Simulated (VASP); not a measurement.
# Ti3Pb2O8 in VASP: single point with PBE

Aim: the single point of Ti3Pb2O8 with PBE.

Program: VASP 6.6.1. These are calculated values, not measurements. Logs are shortened: lines on timing, memory, paths and dates and some standing lists are left out, and cuts for length are marked.

### Step 1. The cell of the first run

The cell holds a slab with vacuum, 13 atoms: a = 3.930 Å, b = 3.930 Å, c = 25.860 Å, α = 90.00°, β = 90.00°, γ = 90.00°.

### Step 2. Single point, PBE

Contents of INCAR:

```
ALGO = Normal
DIPOL = 0.5 0.5 0.500
EDIFF = 1E-6
EFIELD = -0.1
ENCUT = 520
GGA = PE
GGA_COMPAT = F
IDIPOL = 3
ISIF = 2
ISMEAR = 0
LASPH = T
LCHARG = T
LDIPOL = T
LELF = T
LREAL = F
LVACPOTAV = T
LVHAR = T
LWAVE = F
NBANDS = 68
NELM = 120
NELMDL = -8
PREC = Accurate
SIGMA = 0.01
```

Contents of KPOINTS:

```
k-points
0
Gamma
  8 8 1
```

Contents of POSCAR:

```
Ti3Pb2O8
1.0
    3.9300000000      0.0000000000      0.0000000000
    0.0000000000      3.9300000000      0.0000000000
    0.0000000000      0.0000000000     25.8600000000
Ti O Pb
3 8 2
Direct
    0.5000000000      0.5000000000      0.3506078131
    0.5000000000      0.5000000000      0.4999999987
    0.5000000000      0.5000000000      0.6493921851
    0.0000000000      0.5000000000      0.3449835680
    0.5000000000      0.0000000000      0.3449835680
    0.5000000000      0.5000000000      0.4217516649
    0.0000000000      0.5000000000      0.4999999997
    0.5000000000      0.0000000000      0.4999999997
    0.5000000000      0.5000000000      0.5782483322
    0.0000000000      0.5000000000      0.6550164315
    0.5000000000      0.0000000000      0.6550164315
    0.0000000000      0.0000000000      0.4162232521
    0.0000000000      0.0000000000      0.5837767555
```

Potentials or basis: VASP PAW PBE potentials, release 64 (Ti_sv, O, Pb_d).

Command:

```console
cat potpaw_PBE.64/Ti_sv/POTCAR potpaw_PBE.64/O/POTCAR potpaw_PBE.64/Pb_d/POTCAR > POTCAR
mpirun -np 1 vasp_std > vasp.out
```

OUTCAR:

```text
EDIFF = 1E-6
   ENCUT = 520
   GGA = PE
   ISIF = 2
   ISMEAR = 0
   LASPH = T
   LREAL = F
   NELM = 120
   NELMDL = -8
   PREC = Accurate

 ion  position               nearest neighbor table
   1  0.500  0.500  0.351-   6 1.84   5 1.97   4 1.97   5 1.97   4 1.97  12 3.26  12 3.26  12 3.26
                            12 3.26
   2  0.500  0.500  0.500-   7 1.97   8 1.97   8 1.97   7 1.97   9 2.02   6 2.02  12 3.52  12 3.52
                            12 3.52  12 3.52  13 3.52  13 3.52  13 3.52  13 3.52
   3  0.500  0.500  0.649-   9 1.84  10 1.97  11 1.97  11 1.97  10 1.97  13 3.26  13 3.26  13 3.26
                            13 3.26
   4  0.000  0.500  0.345-   1 1.97   1 1.97  12 2.69  12 2.69
   5  0.500  0.000  0.345-   1 1.97   1 1.97  12 2.69  12 2.69
   6  0.500  0.500  0.422-   1 1.84   2 2.02  12 2.78  12 2.78  12 2.78  12 2.78
   7  0.000  0.500  0.500-   2 1.97   2 1.97  12 2.92  12 2.92  13 2.92  13 2.92
   8  0.500  0.000  0.500-   2 1.97   2 1.97  12 2.92  12 2.92  13 2.92  13 2.92
   9  0.500  0.500  0.578-   3 1.84   2 2.02  13 2.78  13 2.78  13 2.78  13 2.78
  10  0.000  0.500  0.655-   3 1.97   3 1.97  13 2.69  13 2.69
  11  0.500  0.000  0.655-   3 1.97   3 1.97  13 2.69  13 2.69
  12  0.000  0.000  0.416-   4 2.69   5 2.69   4 2.69   5 2.69   6 2.78   6 2.78   6 2.78   6 2.78
                             7 2.92   8 2.92   8 2.92   7 2.92   1 3.26   1 3.26   1 3.26   1 3.26
  13  0.000  0.000  0.584-  10 2.69  11 2.69  10 2.69  11 2.69   9 2.78   9 2.78   9 2.78   9 2.78
                             8 2.92   7 2.92   8 2.92   7 2.92   3 3.26   3 3.26   3 3.26   3 3.26

  LATTYP: Found a simple tetragonal cell.
 ALAT       =     3.9300000000
 C/A-ratio  =     6.5801526718

  Lattice vectors:

 A1 = (   3.9300000000,   0.0000000000,   0.0000000000)
 A2 = (   0.0000000000,   3.9300000000,   0.0000000000)
 A3 = (   0.0000000000,   0.0000000000,  25.8600000000)

Analysis of symmetry for initial positions (statically):
=====================================================================
 Subroutine PRICEL returns:
 Original cell was already a primitive cell.

 Routine SETGRP: Setting up the symmetry group for a
 simple tetragonal supercell.

 Subroutine GETGRP returns: Found 16 space group operations
 (whereof 16 operations were pure point group operations)
 out of a pool of 16 trial point group operations.

The static configuration has the point symmetry D_4h.

Analysis of symmetry for dynamics (positions and initial velocities):
=====================================================================
 An external electric field (EFIELD) may reduce the allowed symmetry operations
 Subroutine PRICEL returns:
 Original cell was already a primitive cell.

 Routine SETGRP: Setting up the symmetry group for a
 simple tetragonal supercell.

 Subroutine GETGRP returns: Found  8 space group operations
 (whereof  8 operations were pure point group operations)
 out of a pool of 16 trial point group operations.

The dynamic configuration has the point symmetry C_4v.

 Subroutine INISYM returns: Found  8 space group operations
 (whereof  8 operations are pure point group operations),
 and found     1 'primitive' translations

----------------------------------------------------------------------------------------

                                     Primitive cell

  volume of cell :     399.4051

  direct lattice vectors                    reciprocal lattice vectors
     3.930000000  0.000000000  0.000000000     0.254452926  0.000000000  0.000000000
     0.000000000  3.930000000  0.000000000     0.000000000  0.254452926  0.000000000
     0.000000000  0.000000000 25.860000000     0.000000000  0.000000000  0.038669760

  length of vectors
     3.930000000  3.930000000 25.860000000     0.254452926  0.254452926  0.038669760

  position of ions in fractional coordinates (direct lattice)
     0.500000000  0.500000000  0.350607813
     0.500000000  0.500000000  0.499999999
     0.500000000  0.500000000  0.649392185
     0.000000000  0.500000000  0.344983568
     0.500000000  0.000000000  0.344983568
     0.500000000  0.500000000  0.421751665
     0.000000000  0.500000000  0.500000000
     0.500000000  0.000000000  0.500000000
     0.500000000  0.500000000  0.578248332
     0.000000000  0.500000000  0.655016432
     0.500000000  0.000000000  0.655016432
     0.000000000  0.000000000  0.416223252
[... 45 lines left out ...]
            Coordinates               Weight
  0.000000  0.000000  0.000000      1.000000
  0.125000  0.000000  0.000000      4.000000
  0.250000  0.000000  0.000000      4.000000
  0.375000  0.000000  0.000000      4.000000
  0.500000  0.000000  0.000000      2.000000
  0.125000  0.125000  0.000000      4.000000
  0.250000  0.125000  0.000000      8.000000
  0.375000  0.125000  0.000000      8.000000
  0.500000  0.125000  0.000000      4.000000
  0.250000  0.250000  0.000000      4.000000
  0.375000  0.250000  0.000000      8.000000
  0.500000  0.250000  0.000000      4.000000
  0.375000  0.375000  0.000000      4.000000
  0.500000  0.375000  0.000000      4.000000
  0.500000  0.500000  0.000000      1.000000
   k-points           NKPTS =     15   k-points in BZ     NKDIM =     15   number of bands    NBANDS=     68
   number of dos      NEDOS =    301   number of ions     NIONS =     13
   total plane-waves  NPLWV = 172800
   dimension x,y,z NGX =    30 NGY =   30 NGZ =  192
   dimension x,y,z NGXF=    60 NGYF=   60 NGZF=  384
   ions per type =               3   8   2
   NGX,Y,Z   is equivalent  to a cutoff of  12.69, 12.69, 12.34 a.u.
   NGXF,Y,Z  is equivalent  to a cutoff of  25.38, 25.38, 24.69 a.u.
 SYSTEM =  unknown system
   PREC   = accura    normal or accurate (medium, high low for compatibility)
   ISTART =      0    job   : 0-new  1-cont  2-samecut
   ICHARG =      2    charge: 1-file 2-atom 10-const
   ISPIN  =      1    spin polarized calculation?
   LNONCOLLINEAR =      F non collinear calculations
   LSORBIT =      F    spin-orbit coupling
   LASPH  =      T    aspherical Exc in radial PAW
   ENCUT  =  520.0 eV  38.22 Ry    6.18 a.u.   7.31  7.31 48.08*2*pi/ulx,y,z
   NELM   =    120;   NELMIN=  2; NELMDL= -8     # of ELM steps
   EDIFF  = 0.1E-05   stopping-criterion for ELM
   LREAL  =      F    real-space projection
   EDIFFG = 0.1E-04   stopping-criterion for IOM
   NSW    =      0    number of steps for IOM
   IBRION =     -1    ionic relax: 0-MD 1-quasi-New 2-CG
   NFREE  =      0    steps in history (QN), initial steepest desc. (CG)
   ISIF   =      2    stress and relaxation
   ISYM   =      2    0-nonsym 1-usesym 2-fastsym
   POTIM  = 0.5000    time-step for ionic-motion
   TEBEG  =    0.0;   TEEND  =   0.0 temperature during run
   PSTRESS=    0.0 pullay stress
   NELECT =     112.0000    total number of electrons
   NUPDOWN=      -1.0000    fix difference up-down
   EMIN   =  10.00;   EMAX   =-10.00  energy-range for DOS
   EFERMI =   0.00;   METHOD = LEGACY
   ISMEAR =     0;   SIGMA  =   0.01  broadening in eV -4-tet -1-fermi 0-gaus
   EFERMI_NEDOS =   21; number of points for ismear=-14 and -15
   IALGO  =     38    algorithm
   IMIX   =      4    mixing-type and parameters
     AMIX     =   0.40;   BMIX     =  1.00
     AMIX_MAG =   1.60;   BMIX_MAG =  1.00
  volume/ion in A,a.u.               =      30.72       207.33
  Fermi-wavevector in a.u.,A,eV,Ry     =   1.071543  2.024923 15.622271  1.148205
  Thomas-Fermi vector in A             =   2.207287
   LORBIT       =      0    0 simple, 1 ext, 2 COOP (PROOUT), +10 PAW based schemes
   GGA     = PE    functional components
   LHFCALC =     F    Hartree Fock is set to
   AEXX    =    0.0000 exact exchange contribution
   IVDW    =     0    specifies the selected vdW correction
   LEPSILON=     F    determine dielectric tensor
   LRPA    =     F    only Hartree local field effects (RPA)
 non-spin polarized calculation
 Gauss-broadening in eV      SIGMA  =   0.01
  energy-cutoff  :      520.00
  volume of cell :      399.41
 maximum number of plane-waves:     10857
 NGX is ok and might be reduce to    30
   NGX = 15   NGY = 15   NGZ = 97

 dipolmoment           0.000000      0.000000      0.000000 electrons x Angstroem

 number of electron     111.9999980 magnetization

 dipolmoment           0.000000      0.000000     -0.075619 electrons x Angstroem

 Free energy of the ion-electron system (eV)
  ---------------------------------------------------
  ext. energy  EPLUGINS =         0.00000000
  ---------------------------------------------------
  free energy    TOTEN  =      -100.58640770 eV

  energy without entropy =     -100.58640770  energy(sigma->0) =     -100.58640770

 E-fermi :  -0.8450     XC(G=0):  -4.9861

 val. band max:       -0.9465014972   @ k =   0.5000   0.5000   0.0000
 cond. band min:       0.4302938730   @ k =   0.1250   0.0000   0.0000
 fundamental gap:      1.3767953702
 Fermi energy:        -0.8449773118

 k-point     1 :       0.0000    0.0000    0.0000
  band No.  band energies     occupation
      1     -58.2215      2.00000
      2     -58.1676      2.00000
      3     -58.0792      2.00000
      4     -34.6274      2.00000
      5     -34.5630      2.00000
      6     -34.5191      2.00000
[... 1054 lines left out ...]
     67       2.9452      0.00000
     68       4.2178      0.00000

------------------------ aborting loop because EDIFF is reached ----------------------------------------

  FORCE on cell =-STRESS in cart. coord.  units (eV):
  Direction    XX          YY          ZZ          XY          YZ          ZX
  --------------------------------------------------------------------------------------
  -------------------------------------------------------------------------------------
  Total       -2.0981903     -2.0981903      0.2778800      0.0000000      0.0000000      0.0000000
  in kB       -8.4166997     -8.4166997      1.1146905      0.0000000      0.0000000      0.0000000
  external PRESSURE =      -5.2395696 kB  Pullay stress =       0.0000000 kB

 VOLUME and BASIS-vectors are now :
 -----------------------------------------------------------------------------
  energy-cutoff  :      520.00
  volume of cell :      399.41
      direct lattice vectors                 reciprocal lattice vectors
     3.930000000  0.000000000  0.000000000     0.254452926  0.000000000  0.000000000
     0.000000000  3.930000000  0.000000000     0.000000000  0.254452926  0.000000000
     0.000000000  0.000000000 25.860000000     0.000000000  0.000000000  0.038669760

 POSITION                                       TOTAL-FORCE (eV/Angst)
 -----------------------------------------------------------------------------------
      1.96500      1.96500      9.06672        -0.000000      0.000000     -0.008731
      1.96500      1.96500     12.93000         0.000000     -0.000000      0.087260
      1.96500      1.96500     16.79328         0.000000      0.000000      0.162071
      0.00000      1.96500      8.92128        -0.000000      0.000000     -0.040145
      1.96500      0.00000      8.92128         0.000000      0.000000     -0.040145
      1.96500      1.96500     10.90650         0.000000      0.000000     -0.007465
      0.00000      1.96500     12.93000        -0.000000      0.000000     -0.033396
      1.96500      0.00000     12.93000         0.000000      0.000000     -0.033396
      1.96500      1.96500     14.95350         0.000000      0.000000     -0.130213
      0.00000      1.96500     16.93872         0.000000      0.000000     -0.028258
      1.96500      0.00000     16.93872        -0.000000      0.000000     -0.028258
      0.00000      0.00000     10.76353         0.000000      0.000000      0.054283
      0.00000      0.00000     15.09647         0.000000      0.000000      0.046394
 -----------------------------------------------------------------------------------
    total drift:                                0.000000      0.000000      0.000115

  FREE ENERGIE OF THE ION-ELECTRON SYSTEM (eV)
  ---------------------------------------------------
  free  energy   TOTEN  =      -100.5864076967 eV

  energy  without entropy=     -100.5864076967  energy(sigma->0) =     -100.58640770

 vacuum level on the upper side and lower side of the slab         5.076         3.965
```

Wall time 9.6 min (1 thread of AMD EPYC 9R45 (Zen 5), shared host); peak memory 0.6 GiB.

Results:

```
Free energy            : -100.5864 eV
Largest force          : 0.162 eV/Å
Band gap on the k mesh : 1.38 eV (least direct gap 1.86 eV)
```

Forces on the atoms (eV/Å):
```
Ti   0.000  0.000 -0.009
Ti   0.000  0.000  0.087
Ti   0.000  0.000  0.162
O    0.000  0.000 -0.040
O    0.000  0.000 -0.040
O    0.000  0.000 -0.007
O    0.000  0.000 -0.033
O    0.000  0.000 -0.033
O    0.000  0.000 -0.130
O    0.000  0.000 -0.028
O    0.000  0.000 -0.028
Pb   0.000  0.000  0.054
Pb   0.000  0.000  0.046
```

Caveat: spin-orbit coupling is left out, which moves the levels of the heavy elements.
